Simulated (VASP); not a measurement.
Here is the system:

```xyz
2
Lattice="4.6356 -2.2810 0.1480 4.6356 2.2810 0.1480 3.3934 0.0000 3.8985" Properties=species:S:1:pos:R:3 pbc="T T T"
Sb     2.8639     0.0000     0.9485
Sb     9.8006     0.0000     3.2459
```

The numbers are results of vdW-DF2, VASP's PBE PAW potentials (set 64) (plane waves; VASP 6.6.1), not measurements. Numerical set-up: 520 eV cut-off, 10×10×10 Γ-centred mesh, first-order Methfessel-Paxton smearing of 0.10 eV, potentials Sb.

### Question
The ions and cell shape at fixed volume are relaxed. Which structure does the run end with?

### Answer

```xyz
2
Lattice="4.8168 -2.2313 0.2383 4.8168 2.2313 0.2383 3.6018 0.0000 3.9070" Properties=species:S:1:pos:R:3 pbc="T T T"
Sb     2.9520     0.0000     0.9777
Sb    10.2835     0.0000     3.4058
```
Space group R-3m (166), at a tolerance of 0.03 Å.

### Question
How much energy does the relaxation gain?

### Answer
The energy (σ→0) changes by -8.6 meV/atom, in 6 ionic steps.

```tsv
step	E(σ→0) (eV)	max force (eV/Å)	pressure (GPa)	volume (Å³)
1	-3.6191	0.282	-1.82	80.15
2	-3.6261	0.159	-1.55	80.15
3	-3.6304	0.027	-1.13	80.15
4	-3.6304	0.049	-1.08	80.15
5	-3.6330	0.043	-0.96	80.15
6	-3.6364	0.009	-0.62	80.15
```

The compound is Sb in the a7 structure. This cell is one point of a volume scan, at 1.06 of the reference volume. Symmetry was kept, so distortions that lower it aren't found.
